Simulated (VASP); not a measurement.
# BaCSe3 (R3m) in VASP: single point with r2SCAN

Aim: the single point of BaCSe3 with r2SCAN.

Program: VASP 6.6.1. These are calculated values, not measurements. Logs are shortened: lines on timing, memory, paths and dates and some standing lists are left out, and cuts for length are marked.

### Step 1. The cell of the first run

The structure is trigonal, space group R3m (No. 160). Conventional cell: a = 6.877 Å, b = 6.877 Å, c = 10.160 Å, α = 90.00°, β = 90.00°, γ = 120.00°. Within 4.3 Å of Ba (site symmetry 3m) lie 4 C at 3.18 to 3.98 Å and 12 Se at 3.45 to 4.24 Å. Within 2.5 Å of C (site symmetry 3m) lie 3 Se at 1.85 Å. Se (site symmetry m) has 1 C at 1.85 Å within 2.5 Å.

### Step 2. Single point, r2SCAN

File POSCAR:

```
BaCSe3
1.0
    3.4385397456      1.9852418477      3.3865397690
   -3.4385397456      1.9852418477      3.3865397690
    0.0000000000     -3.9704836955      3.3865397690
Ba C Se
1 1 3
Direct
    0.1321924326      0.1321924326      0.1321924326
    0.4449436779      0.4449436779      0.4449436779
    0.1258079556      0.5925284570      0.5925284570
    0.5925284570      0.1258079556      0.5925284570
    0.5925284570      0.5925284570      0.1258079556
```

File INCAR.step1:

```
PREC     = Accurate       # precision mode
ENCUT    = 520            # plane-wave cutoff, eV
ISMEAR   = 0              # smearing method
SIGMA    = 0.01           # smearing width, eV
LREAL    = F              # projectors in reciprocal space
LASPH    = T              # aspherical terms in the spheres
NELM     = 100            # most SCF steps
NBANDS   = 24             # bands
GGA      = PE             # functional
ALGO     = Normal         # electronic algorithm
EDIFF    = 1E-4           # SCF threshold, eV
LWAVE    = T              # write WAVECAR
LCHARG   = F              # write CHGCAR
```

File INCAR.step2:

```
PREC     = Accurate       # precision mode
ENCUT    = 520            # plane-wave cutoff, eV
EDIFF    = 1E-6           # SCF threshold, eV
ISMEAR   = 0              # smearing method
SIGMA    = 0.01           # smearing width, eV
LREAL    = F              # projectors in reciprocal space
LASPH    = T              # aspherical terms in the spheres
NELM     = 100            # most SCF steps
ALGO     = Normal         # electronic algorithm
ISIF     = 2              # what is computed and relaxed
LWAVE    = F              # write WAVECAR
LCHARG   = F              # write CHGCAR
METAGGA  = R2SCAN         # meta-GGA
LMIXTAU  = T            
NBANDS   = 24             # bands
ISTART   = 1
```

File KPOINTS:

```
Automatic mesh
0
Gamma
  6 6 6
```

Potentials or basis: VASP PAW PBE potentials, release 64 (Ba_sv, C, Se).

On the command line:

```console
cat potpaw_PBE.64/Ba_sv/POTCAR potpaw_PBE.64/C/POTCAR potpaw_PBE.64/Se/POTCAR > POTCAR
cp INCAR.step1 INCAR
mpirun -np 1 vasp_std > vasp.out
cp INCAR.step2 INCAR
mpirun -np 1 vasp_std > vasp.out
```

OUTCAR:

```text
PREC = Accurate
   ENCUT = 520
   EDIFF = 1E-6
   ISMEAR = 0
   LREAL = F
   LASPH = T
   NELM = 100
   ISIF = 2
   METAGGA = R2SCAN
   ISTART = 1

 ion  position               nearest neighbor table
   1  0.132  0.132  0.132-   2 3.18   3 3.45   4 3.45   3 3.45   4 3.45   5 3.45   5 3.45   5 3.61
                             4 3.61   3 3.61
   2  0.445  0.445  0.445-   5 1.85   4 1.85   3 1.85   1 3.18
   3  0.126  0.593  0.593-   2 1.85   1 3.45   1 3.45   1 3.61
   4  0.593  0.126  0.593-   2 1.85   1 3.45   1 3.45   1 3.61
   5  0.593  0.593  0.126-   2 1.85   1 3.45   1 3.45   1 3.61

  LATTYP: Found a trigonal (rhomboedric) cell.
 ALAT       =     5.2185622908
 COS(alpha) =     0.1316869073

  Lattice vectors:

 A1 = (   3.4385397456,   1.9852418477,   3.3865397690)
 A2 = (  -3.4385397456,   1.9852418477,   3.3865397690)
 A3 = (   0.0000000000,  -3.9704836955,   3.3865397690)

Analysis of symmetry for initial positions (statically):
=====================================================================
 Subroutine PRICEL returns:
 Original cell was already a primitive cell.

 Routine SETGRP: Setting up the symmetry group for a
 trigonal (rhombohedral) supercell.

 Subroutine GETGRP returns: Found  6 space group operations
 (whereof  6 operations were pure point group operations)
 out of a pool of 12 trial point group operations.

The static configuration has the point symmetry C_3v.

Analysis of symmetry for dynamics (positions and initial velocities):
=====================================================================
 Subroutine PRICEL returns:
 Original cell was already a primitive cell.

 Routine SETGRP: Setting up the symmetry group for a
 trigonal (rhombohedral) supercell.

 Subroutine GETGRP returns: Found  6 space group operations
 (whereof  6 operations were pure point group operations)
 out of a pool of 12 trial point group operations.

The dynamic configuration has the point symmetry C_3v.

 Subroutine INISYM returns: Found  6 space group operations
 (whereof  6 operations are pure point group operations),
 and found     1 'primitive' translations

----------------------------------------------------------------------------------------

                                     Primitive cell

  volume of cell :     138.7059

  direct lattice vectors                    reciprocal lattice vectors
     3.438539746  1.985241848  3.386539769     0.145410563  0.083952828  0.098428885
    -3.438539746  1.985241848  3.386539769    -0.145410563  0.083952828  0.098428885
     0.000000000 -3.970483696  3.386539769     0.000000000 -0.167905655  0.098428885

  length of vectors
     5.218562291  5.218562291  5.218562291     0.194629274  0.194629274  0.194629274

  position of ions in fractional coordinates (direct lattice)
     0.132192433  0.132192433  0.132192433
     0.444943678  0.444943678  0.444943678
     0.125807956  0.592528457  0.592528457
     0.592528457  0.125807956  0.592528457
     0.592528457  0.592528457  0.125807956

  ion indices of the primitive-cell ions
   primitive index   ion index
                 1           1
                 2           2
                 3           3
                 4           4
                 5           5

----------------------------------------------------------------------------------------

 KPOINTS: Automatic mesh

Automatic generation of k-mesh.
 Grid dimensions read from file:
 generate k-points for:    6    6    6

 Generating k-lattice:

  Cartesian coordinates                     Fractional coordinates (reciprocal lattice)
     0.024235094  0.013992138  0.016404814     0.166666667 -0.000000000  0.000000000
    -0.024235094  0.013992138  0.016404814    -0.000000000  0.166666667  0.000000000
     0.000000000 -0.027984276  0.016404814     0.000000000  0.000000000  0.166666667

  Length of vectors
     0.032438212  0.032438212  0.032438212

  Shift w.r.t. Gamma in fractional coordinates (k-lattice)
     0.000000000  0.000000000  0.000000000

 Subroutine IBZKPT returns following result:
 ===========================================

 Found     32 irreducible k-points:

 Following reciprocal coordinates:
            Coordinates               Weight
  0.000000  0.000000  0.000000      1.000000
  0.166667 -0.000000  0.000000      6.000000
  0.333333 -0.000000  0.000000      6.000000
  0.500000 -0.000000 -0.000000      3.000000
  0.166667  0.166667  0.000000      6.000000
  0.333333  0.166667  0.000000     12.000000
[... 16 lines left out ...]
  0.500000  0.500000  0.166667      6.000000
 -0.333333  0.500000  0.166667     12.000000
 [... further k-points ...]
   k-points           NKPTS =     32   k-points in BZ     NKDIM =     32   number of bands    NBANDS=     24
   number of dos      NEDOS =    301   number of ions     NIONS =      5
   total plane-waves  NPLWV =  64000
   dimension x,y,z NGX =    40 NGY =   40 NGZ =   40
   dimension x,y,z NGXF=    80 NGYF=   80 NGZF=   80
   ions per type =               1   1   3
   NGX,Y,Z   is equivalent  to a cutoff of  12.74, 12.74, 12.74 a.u.
   NGXF,Y,Z  is equivalent  to a cutoff of  25.49, 25.49, 25.49 a.u.
 SYSTEM =  unknown system
   PREC   = accura    normal or accurate (medium, high low for compatibility)
   ISTART =      1    job   : 0-new  1-cont  2-samecut
   ICHARG =      0    charge: 1-file 2-atom 10-const
   ISPIN  =      1    spin polarized calculation?
   LNONCOLLINEAR =      F non collinear calculations
   LSORBIT =      F    spin-orbit coupling
   LASPH  =      T    aspherical Exc in radial PAW
   ENCUT  =  520.0 eV  38.22 Ry    6.18 a.u.   9.70  9.70  9.70*2*pi/ulx,y,z
   NELM   =    100;   NELMIN=  2; NELMDL=  0     # of ELM steps
   EDIFF  = 0.1E-05   stopping-criterion for ELM
   LREAL  =      F    real-space projection
   EDIFFG = 0.1E-04   stopping-criterion for IOM
   NSW    =      0    number of steps for IOM
   IBRION =     -1    ionic relax: 0-MD 1-quasi-New 2-CG
   NFREE  =      0    steps in history (QN), initial steepest desc. (CG)
   ISIF   =      2    stress and relaxation
   ISYM   =      2    0-nonsym 1-usesym 2-fastsym
   POTIM  = 0.5000    time-step for ionic-motion
   TEBEG  =    0.0;   TEEND  =   0.0 temperature during run
   PSTRESS=    0.0 pullay stress
   NELECT =      32.0000    total number of electrons
   NUPDOWN=      -1.0000    fix difference up-down
   EMIN   =  10.00;   EMAX   =-10.00  energy-range for DOS
   EFERMI =   0.00;   METHOD = LEGACY
   ISMEAR =     0;   SIGMA  =   0.01  broadening in eV -4-tet -1-fermi 0-gaus
   EFERMI_NEDOS =   21; number of points for ismear=-14 and -15
   IALGO  =     38    algorithm
   IMIX   =      4    mixing-type and parameters
     AMIX     =   0.40;   BMIX     =  1.00
     AMIX_MAG =   1.60;   BMIX_MAG =  1.00
  volume/ion in A,a.u.               =      27.74       187.21
  Fermi-wavevector in a.u.,A,eV,Ry     =   1.004060  1.897399 13.716542  1.008137
  Thomas-Fermi vector in A             =   2.136652
   LORBIT       =      0    0 simple, 1 ext, 2 COOP (PROOUT), +10 PAW based schemes
   METAGGA = R2SCAN    functional components
   LHFCALC =     F    Hartree Fock is set to
   AEXX    =    0.0000 exact exchange contribution
   IVDW    =     0    specifies the selected vdW correction
   LEPSILON=     F    determine dielectric tensor
   LRPA    =     F    only Hartree local field effects (RPA)
 non-spin polarized calculation
 Gauss-broadening in eV      SIGMA  =   0.01
  energy-cutoff  :      520.00
  volume of cell :      138.71
 maximum number of plane-waves:      3757
   NGX = 19   NGY = 19   NGZ = 19

 number of electron      31.9999999 magnetization

 Free energy of the ion-electron system (eV)
  ---------------------------------------------------
  ext. energy  EPLUGINS =         0.00000000
  ---------------------------------------------------
  free energy    TOTEN  =       -82.36913336 eV

  energy without entropy =      -82.36913336  energy(sigma->0) =      -82.36913336

 E-fermi :   2.4386     XC(G=0):  -9.0718

 val. band max:        2.3351108705   @ k =   0.5000   0.5000   0.5000
 cond. band min:       2.6979208363   @ k =   0.5000   0.5000   0.5000
 fundamental gap:      0.3628099658
 Fermi energy:         2.4386146755

 k-point     1 :       0.0000    0.0000    0.0000
  band No.  band energies     occupation
      1     -26.2988      2.00000
      2     -14.4127      2.00000
      3     -11.1324      2.00000
      4     -11.0414      2.00000
      5     -11.0414      2.00000
      6     -10.9453      2.00000
[... 16 lines left out ...]
     23       6.1582      0.00000
     24       7.4149      0.00000

 k-point     2 :       0.1667   -0.0000    0.0000
  band No.  band energies     occupation
      1     -26.2981      2.00000
      2     -14.4023      2.00000
      3     -11.2726      2.00000
      4     -11.1208      2.00000
      5     -11.1114      2.00000
      6     -10.8637      2.00000
[... 16 lines left out ...]
     23       6.7270      0.00000
     24       7.6916      0.00000

 k-point     3 :       0.3333   -0.0000    0.0000
  band No.  band energies     occupation
      1     -26.2967      2.00000
      2     -14.3810      2.00000
      3     -11.4933      2.00000
      4     -11.1801      2.00000
      5     -11.1265      2.00000
      6     -10.7717      2.00000
[... 16 lines left out ...]
     23       7.8862      0.00000
     24       7.9248      0.00000
[... 514 lines left out ...]
 k-point    23 :       0.5000    0.5000    0.1667
  band No.  band energies     occupation
      1     -26.2930      2.00000
      2     -14.3044      2.00000
      3     -11.5746      2.00000
      4     -11.3095      2.00000
      5     -11.1500      2.00000
      6     -10.8585      2.00000
[... 16 lines left out ...]
     23       7.9436      0.00000
     24       8.0219      0.00000

 k-point    24 :      -0.3333    0.5000    0.1667
  band No.  band energies     occupation
      1     -26.2936      2.00000
      2     -14.3143      2.00000
      3     -11.6509      2.00000
      4     -11.2721      2.00000
      5     -11.1337      2.00000
      6     -10.8472      2.00000
[... 16 lines left out ...]
     23       7.8904      0.00000
     24       8.5295      0.00000

 [... further k-points ...]

------------------------ aborting loop because EDIFF is reached ----------------------------------------

  FORCE on cell =-STRESS in cart. coord.  units (eV):
  Direction    XX          YY          ZZ          XY          YZ          ZX
  --------------------------------------------------------------------------------------
  -------------------------------------------------------------------------------------
  Total        0.4134169      0.4134169      0.1152724      0.0000000     -0.0000000      0.0000000
  in kB        4.7753357      4.7753357      1.3314991      0.0000000     -0.0000000      0.0000000
  external PRESSURE =       3.6273902 kB  Pullay stress =       0.0000000 kB

 VOLUME and BASIS-vectors are now :
 -----------------------------------------------------------------------------
  energy-cutoff  :      520.00
  volume of cell :      138.71
      direct lattice vectors                 reciprocal lattice vectors
     3.438539746  1.985241848  3.386539769     0.145410563  0.083952828  0.098428885
    -3.438539746  1.985241848  3.386539769    -0.145410563  0.083952828  0.098428885
     0.000000000 -3.970483696  3.386539769     0.000000000 -0.167905655  0.098428885

 POSITION                                       TOTAL-FORCE (eV/Angst)
 -----------------------------------------------------------------------------------
      0.00000     -0.00000      1.34302         0.000000      0.000000     -0.014829
      0.00000     -0.00000      4.52046         0.000000     -0.000000      0.001425
     -1.60484     -0.92655      4.43930        -0.047119     -0.027204      0.004468
      1.60484     -0.92655      4.43930         0.047119     -0.027204      0.004468
      0.00000      1.85311      4.43930         0.000000      0.054409      0.004468
 -----------------------------------------------------------------------------------
    total drift:                                0.000000     -0.000000     -0.000519

  FREE ENERGIE OF THE ION-ELECTRON SYSTEM (eV)
  ---------------------------------------------------
  free  energy   TOTEN  =       -82.3691333611 eV

  energy  without entropy=      -82.3691333611  energy(sigma->0) =      -82.36913336
```

Wall time 5.4 min (1 thread of Intel Xeon Platinum 8259CL at 2.50GHz (Skylake/Cascade Lake), shared host); peak memory 0.33 GiB.

What came out:

```
Free energy            : -82.3691 eV
Pressure               : 0.4 GPa
Largest force          : 0.055 eV/Å
Band gap on the k mesh : 0.36 eV
```

Forces on the atoms (eV/Å):
```
Ba   0.000  0.000 -0.015
C    0.000  0.000  0.001
Se  -0.047 -0.027  0.004
Se   0.047 -0.027  0.004
Se   0.000  0.054  0.004
```

Stress tensor (GPa, compression positive):
```
0.48 0.00 0.00
0.00 0.48 0.00
0.00 0.00 0.13
```

Levels at points of the mesh, in eV from the valence-band top:
```
           k point  band 12  band 13  band 14  band 15  band 16  band 17  band 18  band 19  band 20  band 21
(0.00, 0.00, 0.00)    -2.21    -2.21    -1.16    -1.16    -0.60     1.37     2.10     2.75     2.75     3.50
(0.50, 0.00, 0.00)    -2.58    -2.52    -1.58    -1.57    -1.41     1.66     3.10     3.79     4.34     4.37
(0.50, 0.50, 0.00)    -2.73    -2.20    -1.76    -1.40    -0.55     1.09     3.08     4.49     4.86     4.98
(0.50, 0.50, 0.50)    -1.86    -1.86    -0.63    -0.63     0.00     0.36     2.04     3.93     3.93     4.80
```

Caveat: semilocal functionals underestimate gaps, and a narrow one can read as zero; the PAW data sets were made with another functional, which shifts forces and pressure a little; spin-orbit coupling is left out, which moves the levels of the heavy elements.
